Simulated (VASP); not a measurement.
# BaReO3 (Pm-3m) in VASP: notebook

The runs below take BaReO3 through single point, with PBEsol.

Everything below comes from runs of VASP 6.6.1. Logs are shortened: lines on timing, memory, paths and dates and some standing lists are left out, and cuts for length are marked.

## Step 1: The cell of the first run

Symmetry: Pm-3m, No. 221, cubic system. Conventional cell: a = 3.994 Å, b = 3.994 Å, c = 3.994 Å, α = 90.00°, β = 90.00°, γ = 90.00°. Within 3.7 Å of Ba (site symmetry m-3m) lie 12 O at 2.82 Å and 8 Re at 3.46 Å. Re (site symmetry m-3m) has 6 O at 2.00 Å within 2.6 Å. Within 2.6 Å of O (site symmetry 4/mmm) lie 2 Re at 2.00 Å.

## Step 2: Single point, PBEsol

Contents of INCAR:

```
PREC     = Accurate       # precision mode
ENCUT    = 520            # plane-wave cutoff, eV
EDIFF    = 1E-6           # SCF threshold, eV
ISMEAR   = -1             # smearing method
SIGMA    = 0.1            # smearing width, eV
LREAL    = F              # projectors in reciprocal space
LASPH    = T              # aspherical terms in the spheres
NELM     = 60             # most SCF steps
ALGO     = Normal         # electronic algorithm
ISIF     = 2              # what is computed and relaxed
LWAVE    = F              # write WAVECAR
LCHARG   = F              # write CHGCAR
GGA      = PS             # functional
NBANDS   = 26             # bands
```

Contents of KPOINTS:

```
regular mesh
0
Gamma
  5 5 5
```

Contents of POSCAR:

```
BaReO3
1.0
    3.9944527171      0.0000000000      0.0000000000
    0.0000000000      3.9944527171      0.0000000000
    0.0000000000      0.0000000000      3.9944527171
Ba Re O
1 1 3
Direct
    0.0000000000      0.0000000000      0.0000000000
    0.5000000000      0.5000000000      0.5000000000
    0.5000000000      0.5000000000      0.0000000000
    0.0000000000      0.5000000000      0.5000000000
    0.5000000000      0.0000000000      0.5000000000
```

Potentials or basis: VASP PAW PBE potentials, release 64 (Ba_sv, Re, O).

Started as:

```
> cat potpaw_PBE.64/Ba_sv/POTCAR potpaw_PBE.64/Re/POTCAR potpaw_PBE.64/O/POTCAR > POTCAR
> mpirun -np 1 vasp_std > vasp.out
```

OUTCAR:

```text
PREC = Accurate
   ENCUT = 520
   EDIFF = 1E-6
   ISMEAR = -1
   LREAL = F
   LASPH = T
   NELM = 60
   ISIF = 2
   GGA = PS

 ion  position               nearest neighbor table
   1  0.000  0.000  0.000-   3 2.82   4 2.82   5 2.82   4 2.82   5 2.82   3 2.82   4 2.82   4 2.82
                             3 2.82   5 2.82   5 2.82   3 2.82   2 3.46   2 3.46   2 3.46   2 3.46
   2  0.500  0.500  0.500-   3 2.00   4 2.00   5 2.00   3 2.00   5 2.00   4 2.00   1 3.46   1 3.46
                             1 3.46   1 3.46   1 3.46   1 3.46   1 3.46   1 3.46
   3  0.500  0.500  0.000-   2 2.00   2 2.00   1 2.82   1 2.82   1 2.82   1 2.82
   4  0.000  0.500  0.500-   2 2.00   2 2.00   1 2.82   1 2.82   1 2.82   1 2.82
   5  0.500  0.000  0.500-   2 2.00   2 2.00   1 2.82   1 2.82   1 2.82   1 2.82

  LATTYP: Found a simple cubic cell.
 ALAT       =     3.9944527171

  Lattice vectors:

 A1 = (   3.9944527171,   0.0000000000,   0.0000000000)
 A2 = (   0.0000000000,   3.9944527171,   0.0000000000)
 A3 = (   0.0000000000,   0.0000000000,   3.9944527171)

Analysis of symmetry for initial positions (statically):
=====================================================================
 Subroutine PRICEL returns:
 Original cell was already a primitive cell.

 Routine SETGRP: Setting up the symmetry group for a
 simple cubic supercell.

 Subroutine GETGRP returns: Found 48 space group operations
 (whereof 48 operations were pure point group operations)
 out of a pool of 48 trial point group operations.

The static configuration has the point symmetry O_h .

Analysis of symmetry for dynamics (positions and initial velocities):
=====================================================================
 Subroutine PRICEL returns:
 Original cell was already a primitive cell.

 Routine SETGRP: Setting up the symmetry group for a
 simple cubic supercell.

 Subroutine GETGRP returns: Found 48 space group operations
 (whereof 48 operations were pure point group operations)
 out of a pool of 48 trial point group operations.

The dynamic configuration has the point symmetry O_h .

 Subroutine INISYM returns: Found 48 space group operations
 (whereof 48 operations are pure point group operations),
 and found     1 'primitive' translations

----------------------------------------------------------------------------------------

                                     Primitive cell

  volume of cell :      63.7341

  direct lattice vectors                    reciprocal lattice vectors
     3.994452717  0.000000000  0.000000000     0.250347187  0.000000000  0.000000000
     0.000000000  3.994452717  0.000000000     0.000000000  0.250347187  0.000000000
     0.000000000  0.000000000  3.994452717     0.000000000  0.000000000  0.250347187

  length of vectors
     3.994452717  3.994452717  3.994452717     0.250347187  0.250347187  0.250347187

  position of ions in fractional coordinates (direct lattice)
     0.000000000  0.000000000  0.000000000
     0.500000000  0.500000000  0.500000000
     0.500000000  0.500000000  0.000000000
     0.000000000  0.500000000  0.500000000
     0.500000000  0.000000000  0.500000000

  ion indices of the primitive-cell ions
   primitive index   ion index
                 1           1
                 2           2
                 3           3
                 4           4
                 5           5

----------------------------------------------------------------------------------------

 KPOINTS: regular mesh

Automatic generation of k-mesh.
 Grid dimensions read from file:
 generate k-points for:    5    5    5

 Generating k-lattice:

  Cartesian coordinates                     Fractional coordinates (reciprocal lattice)
     0.050069437  0.000000000  0.000000000     0.200000000  0.000000000  0.000000000
     0.000000000  0.050069437  0.000000000     0.000000000  0.200000000  0.000000000
     0.000000000  0.000000000  0.050069437     0.000000000  0.000000000  0.200000000

  Length of vectors
     0.050069437  0.050069437  0.050069437

  Shift w.r.t. Gamma in fractional coordinates (k-lattice)
     0.000000000  0.000000000  0.000000000

 Subroutine IBZKPT returns following result:
 ===========================================

 Found     10 irreducible k-points:

 Following reciprocal coordinates:
            Coordinates               Weight
  0.000000  0.000000  0.000000      1.000000
  0.200000  0.000000  0.000000      6.000000
  0.400000  0.000000  0.000000      6.000000
  0.200000  0.200000  0.000000     12.000000
  0.400000  0.200000  0.000000     24.000000
  0.400000  0.400000  0.000000     12.000000
  0.200000  0.200000  0.200000      8.000000
  0.400000  0.200000  0.200000     24.000000
  0.400000  0.400000  0.200000     24.000000
  0.400000  0.400000  0.400000      8.000000
   k-points           NKPTS =     10   k-points in BZ     NKDIM =     10   number of bands    NBANDS=     26
   number of dos      NEDOS =    301   number of ions     NIONS =      5
   total plane-waves  NPLWV =  27000
   dimension x,y,z NGX =    30 NGY =   30 NGZ =   30
   dimension x,y,z NGXF=    60 NGYF=   60 NGZF=   60
   ions per type =               1   1   3
   NGX,Y,Z   is equivalent  to a cutoff of  12.49, 12.49, 12.49 a.u.
   NGXF,Y,Z  is equivalent  to a cutoff of  24.97, 24.97, 24.97 a.u.
 SYSTEM =  unknown system
   PREC   = accura    normal or accurate (medium, high low for compatibility)
   ISTART =      0    job   : 0-new  1-cont  2-samecut
   ICHARG =      2    charge: 1-file 2-atom 10-const
   ISPIN  =      1    spin polarized calculation?
   LNONCOLLINEAR =      F non collinear calculations
   LSORBIT =      F    spin-orbit coupling
   LASPH  =      T    aspherical Exc in radial PAW
   ENCUT  =  520.0 eV  38.22 Ry    6.18 a.u.   7.43  7.43  7.43*2*pi/ulx,y,z
   NELM   =     60;   NELMIN=  2; NELMDL= -5     # of ELM steps
   EDIFF  = 0.1E-05   stopping-criterion for ELM
   LREAL  =      F    real-space projection
[... 7 lines left out ...]
   TEBEG  =    0.0;   TEEND  =   0.0 temperature during run
   PSTRESS=    0.0 pullay stress
   NELECT =      35.0000    total number of electrons
   NUPDOWN=      -1.0000    fix difference up-down
   EMIN   =  10.00;   EMAX   =-10.00  energy-range for DOS
   EFERMI =   0.00;   METHOD = LEGACY
   ISMEAR =    -1;   SIGMA  =   0.10  broadening in eV -4-tet -1-fermi 0-gaus
   EFERMI_NEDOS =   21; number of points for ismear=-14 and -15
   IALGO  =     38    algorithm
   IMIX   =      4    mixing-type and parameters
     AMIX     =   0.40;   BMIX     =  1.00
     AMIX_MAG =   1.60;   BMIX_MAG =  1.00
  volume/ion in A,a.u.               =      12.75        86.02
  Fermi-wavevector in a.u.,A,eV,Ry     =   1.340624  2.533411 24.453369  1.797272
  Thomas-Fermi vector in A             =   2.468922
   LORBIT       =      0    0 simple, 1 ext, 2 COOP (PROOUT), +10 PAW based schemes
   GGA     = PS    functional components
   LHFCALC =     F    Hartree Fock is set to
   AEXX    =    0.0000 exact exchange contribution
   IVDW    =     0    specifies the selected vdW correction
   LEPSILON=     F    determine dielectric tensor
   LRPA    =     F    only Hartree local field effects (RPA)
 non-spin polarized calculation
  energy-cutoff  :      520.00
  volume of cell :       63.73
 maximum number of plane-waves:      1743
 NGX is ok and might be reduce to    30
   NGX = 15   NGY = 15   NGZ = 15

 number of electron      34.9999981 magnetization

 Free energy of the ion-electron system (eV)
  ---------------------------------------------------
  ext. energy  EPLUGINS =         0.00000000
  ---------------------------------------------------
  free energy    TOTEN  =       -41.34774854 eV

  energy without entropy =      -41.21549464  energy(sigma->0) =      -41.28162159

 E-fermi :   6.5148     XC(G=0): -11.8741

 val. band max:        6.4679973101   @ k =   0.4000   0.2000   0.0000
 cond. band min:       6.5205979284   @ k =   0.4000   0.4000   0.0000
 fundamental gap:      0.0526006183
 Fermi energy:         6.5147569753

 k-point     1 :       0.0000    0.0000    0.0000
  band No.  band energies     occupation
      1     -21.4905      2.00000
      2     -14.3265      2.00000
      3     -13.6581      2.00000
      4     -13.6581      2.00000
      5      -6.6899      2.00000
      6      -6.6899      2.00000
[... 18 lines left out ...]
     25      12.1510      0.00000
     26      12.1510      0.00000

 k-point     2 :       0.2000    0.0000    0.0000
  band No.  band energies     occupation
      1     -21.4435      2.00000
      2     -14.3573      2.00000
      3     -13.6455      2.00000
      4     -13.5298      2.00000
      5      -6.6361      2.00000
      6      -6.6361      2.00000
[... 18 lines left out ...]
     25      11.9583      0.00000
     26      12.4449      0.00000

 k-point     3 :       0.4000    0.0000    0.0000
  band No.  band energies     occupation
      1     -21.3651      2.00000
      2     -14.5220      2.00000
      3     -13.6256      2.00000
      4     -13.1480      2.00000
      5      -6.5453      2.00000
      6      -6.5453      2.00000
[... 18 lines left out ...]
     25      12.7322      0.00000
     26      13.7351      0.00000

 k-point     4 :       0.2000    0.2000    0.0000
  band No.  band energies     occupation
      1     -21.4022      2.00000
      2     -14.2922      2.00000
      3     -13.5512      2.00000
      4     -13.5448      2.00000
      5      -6.7187      2.00000
      6      -6.5717      2.00000
[... 18 lines left out ...]
     25      12.0453      0.00000
     26      12.5713      0.00000
[... 90 lines left out ...]
      1     -21.3037      2.00000
      2     -14.1217      2.00000
      3     -13.4758      2.00000
      4     -13.2518      2.00000
      5      -6.8910      2.00000
      6      -6.7357      2.00000
[... 18 lines left out ...]
     25      12.0790      0.00000
     26      12.6071      0.00000

 k-point     9 :       0.4000    0.4000    0.2000
  band No.  band energies     occupation
      1     -21.2548      2.00000
      2     -13.8152      2.00000
      3     -13.2931      2.00000
      4     -13.2885      2.00000
      5      -7.0163      2.00000
      6      -6.9957      2.00000
[... 18 lines left out ...]
     25      13.0386      0.00000
     26      13.2398      0.00000

 k-point    10 :       0.4000    0.4000    0.4000
  band No.  band energies     occupation
      1     -21.2120      2.00000
      2     -13.3666      2.00000
      3     -13.2058      2.00000
      4     -13.2058      2.00000
      5      -7.3796      2.00000
      6      -7.3796      2.00000
[... 18 lines left out ...]
     25      13.0845      0.00000
     26      13.0962      0.00000

------------------------ aborting loop because EDIFF is reached ----------------------------------------

  FORCE on cell =-STRESS in cart. coord.  units (eV):
  Direction    XX          YY          ZZ          XY          YZ          ZX
  --------------------------------------------------------------------------------------
  -------------------------------------------------------------------------------------
  Total        1.6158237      1.6158237      1.6158237     -0.0000000     -0.0000000      0.0000000
  in kB       40.6193237     40.6193237     40.6193237     -0.0000000     -0.0000000      0.0000000
  external PRESSURE =      40.6193237 kB  Pullay stress =       0.0000000 kB

 VOLUME and BASIS-vectors are now :
 -----------------------------------------------------------------------------
  energy-cutoff  :      520.00
  volume of cell :       63.73
      direct lattice vectors                 reciprocal lattice vectors
     3.994452717  0.000000000  0.000000000     0.250347187  0.000000000  0.000000000
     0.000000000  3.994452717  0.000000000     0.000000000  0.250347187  0.000000000
     0.000000000  0.000000000  3.994452717     0.000000000  0.000000000  0.250347187

 POSITION                                       TOTAL-FORCE (eV/Angst)
 -----------------------------------------------------------------------------------
      0.00000      0.00000      0.00000         0.000000      0.000000      0.000000
      1.99723      1.99723      1.99723         0.000000      0.000000      0.000000
      1.99723      1.99723      0.00000         0.000000      0.000000      0.000000
      0.00000      1.99723      1.99723         0.000000      0.000000      0.000000
      1.99723      0.00000      1.99723         0.000000      0.000000      0.000000
 -----------------------------------------------------------------------------------
    total drift:                                0.000000      0.000000     -0.000000

  FREE ENERGIE OF THE ION-ELECTRON SYSTEM (eV)
  ---------------------------------------------------
  free  energy   TOTEN  =       -41.3477485441 eV

  energy  without entropy=      -41.2154946439  energy(sigma->0) =      -41.28162159
```

Run time: 42 s. Hardware: 1 thread of AMD EPYC 7R13, shared host; peak memory 0.14 GiB.

Results:

| Item | Value |
| --- | --- |
| Free energy | -41.3477 eV |
| Pressure | 4.1 GPa |

Levels at points of the mesh, in eV from the Fermi level:
```
           k point  band 14  band 15  band 16  band 17  band 18  band 19  band 20  band 21  band 22  band 23
(0.00, 0.00, 0.00)    -3.88    -3.88    -3.88    -2.77    -2.77    -2.77     1.17     1.17     1.60     1.60
```

Caveat: the PAW data sets were made with another functional, which shifts forces and pressure a little; spin-orbit coupling is left out, which moves the levels of the heavy elements; an odd number of electrons without spin polarisation forces a metal; a magnetic or distorted state may lie lower.

## Step 3: Single point, PBEsol

This run uses another cell than the first one, of 12.49 Å³/atom, 0.980 times its volume.

Contents of INCAR:

```
SYSTEM = BaReO3
  PREC = Accurate
  ENCUT = 520
  EDIFF = 1E-6
  ISMEAR = -1
  SIGMA = 0.1
  LREAL = .False.
  LASPH = .True.
  NELM = 60
  ALGO = Normal
  ISIF = 2
  LWAVE = .False.
  LCHARG = .False.
  GGA = PS
  NBANDS = 26
```

Contents of KPOINTS:

```
Automatic mesh
0
Gamma
  5 5 5
  0 0 0
```

Edit POSCAR of step 2 so:

```diff
@@ -2,5 +2,5 @@
 1.0
-    3.9944527171      0.0000000000      0.0000000000
-    0.0000000000      3.9944527171      0.0000000000
-    0.0000000000      0.0000000000      3.9944527171
+    3.9676435019      0.0000000000      0.0000000000
+    0.0000000000      3.9676435019      0.0000000000
+    0.0000000000      0.0000000000      3.9676435019
 Ba Re O
```

Potentials or basis: VASP PAW PBE potentials, release 64 (Ba_sv, Re, O).

Started as:

```
> cat potpaw_PBE.64/Ba_sv/POTCAR potpaw_PBE.64/Re/POTCAR potpaw_PBE.64/O/POTCAR > POTCAR
> mpirun -np 1 vasp_std > vasp.out
```

It took 42 s on 1 thread of AMD EPYC 7R13, shared host; peak memory 0.15 GiB.

Results (log left out):

| Item | Value |
| --- | --- |
| Free energy | -41.2944 eV |
| Pressure | 9.0 GPa |

Levels at points of the mesh, in eV from the Fermi level:
```csv
k point,band 16,band 17,band 18,band 19,band 20,band 21
"(0.00, 0.00, 0.00)",-3.97,-2.86,-2.86,-2.86,1.25,1.25
```

Caveat: the PAW data sets were made with another functional, which shifts forces and pressure a little; spin-orbit coupling is left out, which moves the levels of the heavy elements; an odd number of electrons without spin polarisation forces a metal; a magnetic or distorted state may lie lower.

(Continued in part 2 of 2.)
